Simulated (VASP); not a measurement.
# IF3 (Pnma) in VASP: single point with r2SCAN

Aim: the single point of IF3 with r2SCAN.

Program: VASP 6.6.1. These are calculated values, not measurements. Logs are shortened: lines on timing, memory, paths and dates and some standing lists are left out, and cuts for length are marked.

### Step 1. The cell of the first run

Symmetry: Pnma, No. 62, orthorhombic system. The conventional cell has a = 9.652 Å, b = 6.664 Å, c = 4.946 Å, α = 90.00°, β = 90.00°, γ = 90.00°. Within 2.4 Å of I (site symmetry m) lie 3 F at 1.77 to 1.88 Å. F (site symmetry m) has 1 I at 1.77 Å within 2.4 Å. Within 2.6 Å of F (site symmetry 1) lie 1 I at 1.88 Å and 1 F at 2.51 Å.

### Step 2. Single point, r2SCAN

The input, POSCAR:

```
IF3
1.0
    9.6519270000      0.0000000000      0.0000000000
    0.0000000000      6.6644260000      0.0000000000
    0.0000000000      0.0000000000      4.9463390000
I F
4 12
Direct
    0.1582000000      0.2500000000      0.3790000000
    0.3418000000      0.7500000000      0.8790000000
    0.6582000000      0.2500000000      0.1210000000
    0.8418000000      0.7500000000      0.6210000000
    0.0422000000      0.2500000000      0.1010000000
    0.4578000000      0.7500000000      0.6010000000
    0.5422000000      0.2500000000      0.3990000000
    0.9578000000      0.7500000000      0.8990000000
    0.1517000000      0.5315000000      0.3634000000
    0.3483000000      0.4685000000      0.8634000000
    0.6517000000      0.9685000000      0.1366000000
    0.8483000000      0.0315000000      0.6366000000
    0.8483000000      0.4685000000      0.6366000000
    0.6517000000      0.5315000000      0.1366000000
    0.3483000000      0.0315000000      0.8634000000
    0.1517000000      0.9685000000      0.3634000000
```

The input, INCAR.step1:

```
PREC = Accurate
ENCUT = 520
ISMEAR = -1
SIGMA = 0.1
LREAL = Auto
LASPH = True
NELM = 100
NBANDS = 70
GGA = PE
ALGO = Normal
EDIFF = 1E-4
LWAVE = True
LCHARG = False
```

The input, INCAR.step2:

```
PREC = Accurate
ENCUT = 520
EDIFF = 1E-7
ISMEAR = -1
SIGMA = 0.1
LREAL = Auto
LASPH = True
NELM = 100
ALGO = Normal
ISIF = 2
LWAVE = False
LCHARG = False
METAGGA = R2SCAN
LMIXTAU = True
NBANDS = 70
ISTART = 1
```

The input, KPOINTS:

```
Automatic mesh
0
Gamma
  3 4 5
```

Potentials or basis: VASP PAW PBE potentials, release 64 (I, F).

Run with:

```console
$ cat potpaw_PBE.64/I/POTCAR potpaw_PBE.64/F/POTCAR > POTCAR
$ cp INCAR.step1 INCAR
$ mpirun -np 1 vasp_std > vasp.out
$ cp INCAR.step2 INCAR
$ mpirun -np 1 vasp_std > vasp.out
```

OUTCAR:

```text
PREC = Accurate
   ENCUT = 520
   EDIFF = 1E-7
   ISMEAR = -1
   LREAL = Auto
   LASPH = True
   NELM = 100
   ISIF = 2
   METAGGA = R2SCAN
   ISTART = 1

 ion  position               nearest neighbor table
   1  0.158  0.250  0.379-   5 1.77   9 1.88  16 1.88
   2  0.342  0.750  0.879-   6 1.77  10 1.88  15 1.88
   3  0.658  0.250  0.121-   7 1.77  11 1.88  14 1.88
   4  0.842  0.750  0.621-   8 1.77  12 1.88  13 1.88
   5  0.042  0.250  0.101-   1 1.77
   6  0.458  0.750  0.601-   2 1.77
   7  0.542  0.250  0.399-   3 1.77
   8  0.958  0.750  0.899-   4 1.77
   9  0.152  0.532  0.363-   1 1.88
  10  0.348  0.468  0.863-   2 1.88
  11  0.652  0.968  0.137-   3 1.88
  12  0.848  0.032  0.637-   4 1.88
  13  0.848  0.468  0.637-   4 1.88
  14  0.652  0.532  0.137-   3 1.88
  15  0.348  0.032  0.863-   2 1.88
  16  0.152  0.968  0.363-   1 1.88

  LATTYP: Found a simple orthorhombic cell.
 ALAT       =     4.9463390000
 B/A-ratio  =     1.3473451779
 C/A-ratio  =     1.9513274363

  Lattice vectors:

 A1 = (   0.0000000000,   0.0000000000,  -4.9463390000)
 A2 = (   0.0000000000,   6.6644260000,   0.0000000000)
 A3 = (   9.6519270000,   0.0000000000,   0.0000000000)

Analysis of symmetry for initial positions (statically):
=====================================================================
 Subroutine PRICEL returns:
 Original cell was already a primitive cell.

 Routine SETGRP: Setting up the symmetry group for a
 simple orthorhombic supercell.

 Subroutine GETGRP returns: Found  8 space group operations
 (whereof  2 operations were pure point group operations)
 out of a pool of  8 trial point group operations.

The static configuration has the point symmetry S_2 .
 The point group associated with its full space group is D_2h.

Analysis of symmetry for dynamics (positions and initial velocities):
=====================================================================
 Subroutine PRICEL returns:
 Original cell was already a primitive cell.

 Routine SETGRP: Setting up the symmetry group for a
 simple orthorhombic supercell.

 Subroutine GETGRP returns: Found  8 space group operations
 (whereof  2 operations were pure point group operations)
 out of a pool of  8 trial point group operations.

The dynamic configuration has the point symmetry S_2 .
 The point group associated with its full space group is D_2h.

 Subroutine INISYM returns: Found  8 space group operations
 (whereof  2 operations are pure point group operations),
 and found     1 'primitive' translations

----------------------------------------------------------------------------------------

                                     Primitive cell

  volume of cell :     318.1710

  direct lattice vectors                    reciprocal lattice vectors
     9.651927000  0.000000000  0.000000000     0.103606254  0.000000000  0.000000000
     0.000000000  6.664426000  0.000000000     0.000000000  0.150050432  0.000000000
     0.000000000  0.000000000  4.946339000     0.000000000  0.000000000  0.202169726

  length of vectors
     9.651927000  6.664426000  4.946339000     0.103606254  0.150050432  0.202169726

  position of ions in fractional coordinates (direct lattice)
     0.158200000  0.250000000  0.379000000
     0.341800000  0.750000000  0.879000000
     0.658200000  0.250000000  0.121000000
     0.841800000  0.750000000  0.621000000
     0.042200000  0.250000000  0.101000000
     0.457800000  0.750000000  0.601000000
[... 8 lines left out ...]
     0.348300000  0.031500000  0.863400000
     0.151700000  0.968500000  0.363400000

  ion indices of the primitive-cell ions
   primitive index   ion index
                 1           1
                 2           2
                 3           3
                 4           4
                 5           5
                 6           6
[... 8 lines left out ...]
                15          15
                16          16

----------------------------------------------------------------------------------------

 KPOINTS: Automatic mesh

Automatic generation of k-mesh.
 Grid dimensions read from file:
 generate k-points for:    3    4    5

 Generating k-lattice:

  Cartesian coordinates                     Fractional coordinates (reciprocal lattice)
     0.034535418  0.000000000  0.000000000     0.333333333  0.000000000  0.000000000
     0.000000000  0.037512608  0.000000000     0.000000000  0.250000000  0.000000000
     0.000000000  0.000000000  0.040433945     0.000000000  0.000000000  0.200000000

  Length of vectors
     0.034535418  0.037512608  0.040433945

  Shift w.r.t. Gamma in fractional coordinates (k-lattice)
     0.000000000  0.000000000  0.000000000

 Subroutine IBZKPT returns following result:
 ===========================================

 Found     18 irreducible k-points:

 Following reciprocal coordinates:
            Coordinates               Weight
  0.000000  0.000000  0.000000      1.000000
  0.333333  0.000000  0.000000      2.000000
  0.000000  0.250000  0.000000      2.000000
  0.333333  0.250000  0.000000      4.000000
  0.000000  0.500000  0.000000      1.000000
  0.333333  0.500000  0.000000      2.000000
[... 10 lines left out ...]
  0.000000  0.500000  0.400000      2.000000
  0.333333  0.500000  0.400000      4.000000
   k-points           NKPTS =     18   k-points in BZ     NKDIM =     18   number of bands    NBANDS=     70
   number of dos      NEDOS =    301   number of ions     NIONS =     16
   total plane-waves  NPLWV = 144000
   dimension x,y,z NGX =    72 NGY =   50 NGZ =   40
   dimension x,y,z NGXF=   144 NGYF=  100 NGZF=   80
   ions per type =               4  12
   NGX,Y,Z   is equivalent  to a cutoff of  12.40, 12.47, 13.44 a.u.
   NGXF,Y,Z  is equivalent  to a cutoff of  24.80, 24.95, 26.89 a.u.
 SYSTEM =  unknown system
   PREC   = accura    normal or accurate (medium, high low for compatibility)
   ISTART =      1    job   : 0-new  1-cont  2-samecut
   ICHARG =      0    charge: 1-file 2-atom 10-const
   ISPIN  =      1    spin polarized calculation?
   LNONCOLLINEAR =      F non collinear calculations
   LSORBIT =      F    spin-orbit coupling
   LASPH  =      T    aspherical Exc in radial PAW
   ENCUT  =  520.0 eV  38.22 Ry    6.18 a.u.  17.95 12.39  9.20*2*pi/ulx,y,z
   NELM   =    100;   NELMIN=  2; NELMDL=  0     # of ELM steps
   EDIFF  = 0.1E-06   stopping-criterion for ELM
   LREAL  =      T    real-space projection
   EDIFFG = 0.1E-05   stopping-criterion for IOM
   NSW    =      0    number of steps for IOM
   IBRION =     -1    ionic relax: 0-MD 1-quasi-New 2-CG
   NFREE  =      0    steps in history (QN), initial steepest desc. (CG)
   ISIF   =      2    stress and relaxation
   ISYM   =      2    0-nonsym 1-usesym 2-fastsym
   POTIM  = 0.5000    time-step for ionic-motion
   TEBEG  =    0.0;   TEEND  =   0.0 temperature during run
   PSTRESS=    0.0 pullay stress
   NELECT =     112.0000    total number of electrons
   NUPDOWN=      -1.0000    fix difference up-down
   EMIN   =  10.00;   EMAX   =-10.00  energy-range for DOS
   EFERMI =   0.00;   METHOD = LEGACY
   ISMEAR =    -1;   SIGMA  =   0.10  broadening in eV -4-tet -1-fermi 0-gaus
   EFERMI_NEDOS =   21; number of points for ismear=-14 and -15
   IALGO  =     38    algorithm
   IMIX   =      4    mixing-type and parameters
     AMIX     =   0.40;   BMIX     =  1.00
     AMIX_MAG =   1.60;   BMIX_MAG =  1.00
  volume/ion in A,a.u.               =      19.89       134.20
  Fermi-wavevector in a.u.,A,eV,Ry     =   1.155919  2.184370 18.179397  1.336148
  Thomas-Fermi vector in A             =   2.292543
   LORBIT       =      0    0 simple, 1 ext, 2 COOP (PROOUT), +10 PAW based schemes
   METAGGA = R2SCAN    functional components
   LHFCALC =     F    Hartree Fock is set to
   AEXX    =    0.0000 exact exchange contribution
   IVDW    =     0    specifies the selected vdW correction
   LEPSILON=     F    determine dielectric tensor
   LRPA    =     F    only Hartree local field effects (RPA)
 non-spin polarized calculation
  energy-cutoff  :      520.00
  volume of cell :      318.17
 maximum number of plane-waves:      8592
 NGX is ok and might be reduce to    72
   NGX = 35   NGY = 25   NGZ = 19

 number of electron     111.9999847 magnetization

 Free energy of the ion-electron system (eV)
  ---------------------------------------------------
  ext. energy  EPLUGINS =         0.00000000
  ---------------------------------------------------
  free energy    TOTEN  =      -155.68281697 eV

  energy without entropy =     -155.68281528  energy(sigma->0) =     -155.68281612

 E-fermi :   1.8701     XC(G=0):  -8.3400

 val. band max:        0.3813255652   @ k =   0.0000   0.0000   0.4000
 cond. band min:       3.3389862392   @ k =   0.0000   0.2500   0.4000
 fundamental gap:      2.9576606740
 Fermi energy:         1.8701055824

 k-point     1 :       0.0000    0.0000    0.0000
  band No.  band energies     occupation
      1     -26.5366      2.00000
      2     -26.5123      2.00000
      3     -26.5012      2.00000
      4     -26.4864      2.00000
      5     -24.4894      2.00000
      6     -24.4594      2.00000
[... 60 lines left out ...]
     67       9.1183      0.00000
     68       9.2332      0.00000

 k-point     2 :       0.3333    0.0000    0.0000
  band No.  band energies     occupation
      1     -26.5323      2.00000
      2     -26.5214      2.00000
      3     -26.4944      2.00000
      4     -26.4884      2.00000
      5     -24.4834      2.00000
      6     -24.4691      2.00000
[... 60 lines left out ...]
     67       9.0677      0.00000
     68       9.0716      0.00000

 k-point     3 :       0.0000    0.2500    0.0000
  band No.  band energies     occupation
      1     -26.5282      2.00000
      2     -26.5096      2.00000
      3     -26.5016      2.00000
      4     -26.4926      2.00000
      5     -24.4952      2.00000
      6     -24.4729      2.00000
[... 1054 lines left out ...]
     67       9.7241      0.00000
     68       9.7241      0.00000

 k-point    18 :       0.3333    0.5000    0.4000
  band No.  band energies     occupation
      1     -26.5041      2.00000
      2     -26.5041      2.00000
      3     -26.5019      2.00000
      4     -26.5019      2.00000
      5     -24.4780      2.00000
      6     -24.4780      2.00000
[... 60 lines left out ...]
     67       9.4793      0.00000
     68       9.4793      0.00000
 [bands above 68 left out]

------------------------ aborting loop because EDIFF is reached ----------------------------------------

  FORCE on cell =-STRESS in cart. coord.  units (eV):
  Direction    XX          YY          ZZ          XY          YZ          ZX
  --------------------------------------------------------------------------------------
  -------------------------------------------------------------------------------------
  Total        6.8411896     34.4200619     11.8342349      0.0000000      0.0000000      0.0000000
  in kB       34.4493916    173.3251453     59.5922948      0.0000000      0.0000000      0.0000000
  external PRESSURE =      89.1222772 kB  Pullay stress =       0.0000000 kB

 VOLUME and BASIS-vectors are now :
 -----------------------------------------------------------------------------
  energy-cutoff  :      520.00
  volume of cell :      318.17
      direct lattice vectors                 reciprocal lattice vectors
     9.651927000  0.000000000  0.000000000     0.103606254  0.000000000  0.000000000
     0.000000000  6.664426000  0.000000000     0.000000000  0.150050432  0.000000000
     0.000000000  0.000000000  4.946339000     0.000000000  0.000000000  0.202169726

 POSITION                                       TOTAL-FORCE (eV/Angst)
 -----------------------------------------------------------------------------------
      1.52693      1.66611      1.87466         2.801085      0.000000      3.468241
      3.29903      4.99832      4.34783        -2.801085      0.000000      3.468241
      6.35290      1.66611      0.59851         2.801085      0.000000     -3.468241
      8.12499      4.99832      3.07168        -2.801085      0.000000     -3.468241
      0.40731      1.66611      0.49958        -2.035637      0.000000     -2.512893
      4.41865      4.99832      2.97275         2.035637      0.000000     -2.512893
[... 8 lines left out ...]
      3.36177      0.20993      4.27067         0.244457      2.301753     -0.439035
      1.46420      6.45450      1.79750        -0.244457     -2.301753     -0.439035
 -----------------------------------------------------------------------------------
    total drift:                                0.000000     -0.000000     -0.000000

  FREE ENERGIE OF THE ION-ELECTRON SYSTEM (eV)
  ---------------------------------------------------
  free  energy   TOTEN  =      -155.6828169652 eV

  energy  without entropy=     -155.6828152799  energy(sigma->0) =     -155.68281612
```

Run time: 17 min. Hardware: 1 thread of AMD EPYC 9R45 (Zen 5), shared host; peak memory 0.51 GiB.

Results:

```yaml
Free_energy: -155.6828 eV
Pressure: 8.9 GPa
Largest_force: 4.458 eV/Å
Band_gap_on_the_k_mesh: 2.96 eV (least direct gap 2.97 eV)
```

Forces on the atoms (eV/Å):
```
I    2.801  0.000  3.468
I   -2.801  0.000  3.468
I    2.801  0.000 -3.468
I   -2.801  0.000 -3.468
F   -2.036  0.000 -2.513
F    2.036  0.000 -2.513
F   -2.036  0.000  2.513
F    2.036  0.000  2.513
F   -0.244  2.302 -0.439
F    0.244 -2.302 -0.439
F   -0.244 -2.302  0.439
F    0.244  2.302  0.439
F    0.244 -2.302  0.439
F   -0.244  2.302  0.439
F    0.244  2.302 -0.439
F   -0.244 -2.302 -0.439
```

Levels at points of the mesh, in eV from the valence-band top:
```tsv
k point	band 52	band 53	band 54	band 55	band 56	band 57	band 58	band 59	band 60	band 61
(0.00, 0.00, 0.00)	-2.77	-0.51	-0.51	-0.24	-0.07	3.18	3.27	3.46	3.60	4.78
(0.00, 0.50, 0.00)	-2.73	-0.32	-0.32	-0.24	-0.24	3.20	3.20	3.56	3.56	4.93
```

Caveat: the stress differs along the axes, from 3 to 17 GPa; the PAW data sets were made with another functional, which shifts forces and pressure a little; spin-orbit coupling is left out, which moves the levels of the heavy elements.
